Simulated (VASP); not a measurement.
The system is La2Au.

```
CELL_PARAMETERS angstrom
4.25113 0.00000 0.00000
-2.12557 3.68159 0.00000
0.00000 0.00000 4.53069
ATOMIC_POSITIONS crystal
La 0.33333 0.66667 0.50000
La 0.66667 0.33333 0.50000
Au 0.00000 0.00000 0.00000
```

The cell was built by a generator and needn't be a form met in nature.

The cell isn't the ideal one: species swapped into the TiB2 type (P6/mmm, No. 191).

| Quantity | Value |
| --- | --- |
| Program | VASP 6.6.1 |
| Task | relaxation of cell and atoms |
| Functional | PBE |
| Potentials or basis | VASP PAW PBE potentials, release 64 (La, Au) |
| Cutoff | 600 eV |
| k mesh | 6 × 6 × 4 |
| Occupations | gaussian, width 0.1 eV |
| Spin | no spin polarisation |

At the start: pressure 35.0 GPa; volume 23.64 Å³/atom.

Q: Where does the relaxation end?

A: Over 12 steps the energy falls by 1695.2 meV/atom and the volume is 26.28 Å³/atom (+11.2 %); space group P6/mmm (No. 191, to 0.05 Å).

Step by step:
| step | energy change (eV) | largest force (eV/Å) | pressure (GPa) | volume (Å³) |
| --- | --- | --- | --- | --- |
| 1 | 0.0000 | 0.0000 | 35.04 | 70.91 |
| 2 | -2.7730 | 0.0000 | -8.19 | 130.99 |
| 3 | -3.6995 | 0.0000 | -5.23 | 99.36 |
| 4 | -4.6575 | 0.0000 | -3.43 | 88.57 |
| 5 | -5.0017 | 0.0000 | -1.08 | 82.19 |
| 6 | -4.5616 | 0.0000 | 10.09 | 68.94 |
| 7 | -5.0661 | 0.0000 | -0.04 | 79.66 |
| 8 | -5.0810 | 0.0000 | 1.04 | 77.59 |
| 9 | -5.0809 | 0.0000 | 0.78 | 78.04 |
| 10 | -5.0847 | 0.0000 | -0.48 | 79.45 |
| 11 | -5.0855 | 0.0000 | -0.16 | 79.04 |
| 12 | -5.0857 | 0.0000 | -0.03 | 78.84 |

Final structure:
```
La Au
1.0
     5.26350    0.00000    0.00000
    -2.63175    4.55833    0.00000
     0.00000    0.00000    3.28590
La Au
2 1
Direct
  0.33333 0.66667 0.50000
  0.66667 0.33333 0.50000
  0.00000 0.00000 0.00000
```

Cost: the PBE cell relaxation behind this (3 atoms in its input) took 4.8 min on one MPI rank of Intel Xeon Platinum 8488C (Sapphire Rapids). Command: `mpirun -np 1 vasp_std > vasp.out`. The host was shared with other jobs.
